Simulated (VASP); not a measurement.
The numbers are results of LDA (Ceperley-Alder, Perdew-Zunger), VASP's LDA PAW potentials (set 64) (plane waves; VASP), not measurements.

Input for VASP

### KPOINTS
```
Regular mesh
0
Gamma
7 7 4
0 0 0
```

POSCAR:
```
ZrSe2
1
    1.8850000000    -3.2649160000     0.0000000000
    1.8850000000     3.2649160000     0.0000000000
    0.0000000000     0.0000000000     6.1400000000
Zr Se
1 2
Direct
  0.0000000000   0.0000000000   0.0000000000
  0.3333330000   0.6666670000   0.2550000000
  0.6666670000   0.3333330000   0.7450000000
```

### INCAR
```
PREC = Accurate
LREAL = .FALSE.
SIGMA = 0.01   ! width (eV)
LCHARG = .FALSE.
NSW = 1   ! most ionic steps
EDIFF = 1E-8   ! SCF stop (eV)
SYSTEM = ZrSe2
LASPH = .TRUE.   ! aspherical one-centre terms
ISIF = 2
ISMEAR = -1
LEPSILON = .TRUE.
NELM = 100
LMAXMIX = 4   ! l cut-off of mixed one-centre charges
ENCUT = 300
LWAVE = .FALSE.
IBRION = 8   ! DFPT with symmetry
ALGO = Normal   ! blocked Davidson
```

POTCAR, in this order: Zr_sv Se (LDA.64 set). Program: vasp_std.

Output

OUTCAR:
```


 HEAD OF MICROSCOPIC STATIC DIELECTRIC TENSOR (INDEPENDENT PARTICLE, excluding Hartree and local field effects)
 ------------------------------------------------------
          24.366504    -0.000000    -0.000000
          -0.000000    24.366508    -0.000000
          -0.000000    -0.000000    12.468767
 ------------------------------------------------------

 MACROSCOPIC STATIC DIELECTRIC TENSOR (including local field effects in DFT)
 ------------------------------------------------------
          23.162520     0.000000     0.000000
           0.000000    23.162523    -0.000000
           0.000000     0.000000     8.859312
 ------------------------------------------------------

 PIEZOELECTRIC TENSOR (including local field effects)  for field in x, y, z        (e  Angst)
          XX          YY          ZZ          XY          YZ          ZX
  --------------------------------------------------------------------------------
  x     0.00000     0.00000     0.00000     0.00000     0.00000     0.00000
  y     0.00000     0.00000     0.00000     0.00000     0.00000     0.00000
  z     0.00000     0.00000     0.00000     0.00000     0.00000     0.00000

 PIEZOELECTRIC TENSOR (including local field effects)  for field in x, y, z        (C/m^2)
          XX          YY          ZZ          XY          YZ          ZX
  --------------------------------------------------------------------------------
  x     0.00000     0.00000     0.00000     0.00000     0.00000     0.00000
  y     0.00000     0.00000     0.00000     0.00000     0.00000     0.00000
  z     0.00000     0.00000     0.00000     0.00000     0.00000     0.00000

 BORN EFFECTIVE CHARGES (including local field effects) (in |e|, cummulative output)
 ---------------------------------------------------------------------------------
 ion    1
    1     9.27030     0.00000     0.00000
    2     0.00000     9.27030     0.00000
    3    -0.00000     0.00000     2.24285
 ion    2
    1    -4.63515     0.00000     0.00000
    2     0.00000    -4.63515     0.00000
    3     0.00000     0.00000    -1.12142
 ion    3
    1    -4.63515     0.00000     0.00000
    2     0.00000    -4.63515     0.00000
    3    -0.00000     0.00000    -1.12142

   1 f  =    7.109085 THz    44.667697 2PiTHz  237.133542 cm-1    29.400799 meV

   2 f  =    5.538520 THz    34.799550 2PiTHz  184.745154 cm-1    22.905469 meV

   3 f  =    4.306096 THz    27.056000 2PiTHz  143.635906 cm-1    17.808575 meV

   4 f  =    4.306096 THz    27.055998 2PiTHz  143.635896 cm-1    17.808573 meV

   5 f  =    2.672339 THz    16.790799 2PiTHz   89.139622 cm-1    11.051900 meV

   6 f  =    2.672338 THz    16.790798 2PiTHz   89.139616 cm-1    11.051899 meV

   7 f/i=    0.000104 THz     0.000656 2PiTHz    0.003484 cm-1     0.000432 meV

   8 f/i=    0.017496 THz     0.109931 2PiTHz    0.583608 cm-1     0.072358 meV

   9 f/i=    0.017496 THz     0.109931 2PiTHz    0.583608 cm-1     0.072358 meV

 MACROSCOPIC STATIC DIELECTRIC TENSOR IONIC CONTRIBUTION
 ------------------------------------------------------
         121.889190    -0.000000    -0.000000
          -0.000000   121.889207     0.000000
          -0.000000     0.000000     1.007307
 ------------------------------------------------------

 ELASTIC MODULI CONTR FROM IONIC RELAXATION (kBar)
 Direction    XX          YY          ZZ          XY          YZ          ZX
 --------------------------------------------------------------------------------
 XX        -383.5556   -243.4229   -540.5656     -0.0000   -209.3354     -0.0000
 YY        -243.4229   -383.5557   -540.5657      0.0000    209.3354      0.0000
 ZZ        -540.5656   -540.5657   -932.1250      0.0000      0.0000      0.0000
 XY          -0.0000      0.0000      0.0000    -70.0664     -0.0000   -189.5631
 YZ        -209.3354    209.3354      0.0000     -0.0000   -625.4256     -0.0000
 ZX          -0.0000      0.0000      0.0000   -189.5631     -0.0000   -512.8590
 --------------------------------------------------------------------------------

 PIEZOELECTRIC TENSOR IONIC CONTR  for field in x, y, z        (C/m^2)
          XX          YY          ZZ          XY          YZ          ZX
  --------------------------------------------------------------------------------
  x     0.00000     0.00000     0.00000    -0.00000     0.00000    -0.00000
  y     0.00000     0.00000     0.00000     0.00000    -0.00000     0.00000
  z    -0.00000     0.00000     0.00000     0.00000     0.00000     0.00000
```
(Selected blocks of OUTCAR.)

At this cut-off the stress carries a Pulay error, which pulls relaxed volumes low. The dielectric response may not be converged in the k-mesh; for small gaps it tends to come out too large. Tensors are in the Cartesian frame of the cell as typed.

The structure is a typed ZrSe2 crystal (P-3m1). The cell was not relaxed at this level. The run is one of a series of settings (EDIFF = 1E-8, IBRION = 8, LEPSILON = .TRUE., NSW = 1 against the base run), some of them coarse on purpose.
